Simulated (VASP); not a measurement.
Method: PBE GGA, VASP's PBE PAW potentials (set 64) (plane waves; VASP 6.6.1).

VASP ran on this input.

INCAR:
```
# general
SYSTEM  = Ba(111) slab
PREC    = Normal
ENCUT   = 400   # plane-wave cut-off (eV)
LREAL   = .FALSE.   # projection in real space or not
LASPH   = .TRUE.   # aspherical one-centre terms

# electronic loop
EDIFF   = 1E-6   # SCF stop (eV)
NELM    = 100
NELMIN  = 4
ALGO    = Normal   # blocked Davidson
LMAXMIX = 4   # l cut-off of mixed one-centre charges

# smearing
ISMEAR  = 1   # Methfessel-Paxton
SIGMA   = 0.1   # width (eV)

# functional
GGA     = PE

# output
LWAVE   = .FALSE.
LCHARG  = .FALSE.
LORBIT  = 11   # lm-projected
LVHAR   = .TRUE.

# other
LDIPOL  = .TRUE.
IDIPOL  = 3
DIPOL   = 0.5 0.5 0.5
```

File POSCAR:
```
Ba(111) slab
1
    7.1094940353     0.0000000000     0.0000000000
   -3.5547470177     6.1570022600     0.0000000000
    0.0000000000     0.0000000000    26.6311836648
Ba
8
Direct
  0.6666670000   0.3333330000   0.3079939438
  0.3333330000   0.6666670000   0.3735945701
  0.0000000000   0.0000000000   0.4123095531
  0.6666670000   0.3333330000   0.4678710381
  0.3333330000   0.6666670000   0.5321289619
  0.0000000000   1.0000000000   0.5876904469
  0.6666670000   0.3333330000   0.6264054299
  0.3333330000   0.6666670000   0.6920060562
```

**KPOINTS**
```
Automatic
0
Gamma
 5 5 1
```

POTCAR, in this order: Ba_sv (PBE.64 set). Program: vasp_std. Read from the step before: WAVECAR.

Task: Predict the energy per atom (σ→0).

Result: 
```
Quantity                       Result
---------------------  --------------
energy per atom (σ→0)  -1.643 eV/atom
```

OSZICAR:
```
       N       E                     dE             d eps       ncg     rms          rms(c)
DAV:   1    -0.131442333917E+02   -0.13144E+02   -0.13955E-04   640   0.298E-02    0.794E-03
DAV:   2    -0.131442236804E+02    0.97113E-05   -0.70442E-05   576   0.167E-02    0.625E-03
DAV:   3    -0.131442205756E+02    0.31048E-05   -0.12559E-05   496   0.930E-03    0.187E-03
DAV:   4    -0.131442203686E+02    0.20699E-06   -0.63991E-06   464   0.573E-03
   1 F= -.13144220E+02 E0= -.13147933E+02  d E =0.111388E-01
```

The cell is a thin slab with vacuum, built from Ba (bcc): (111) face.
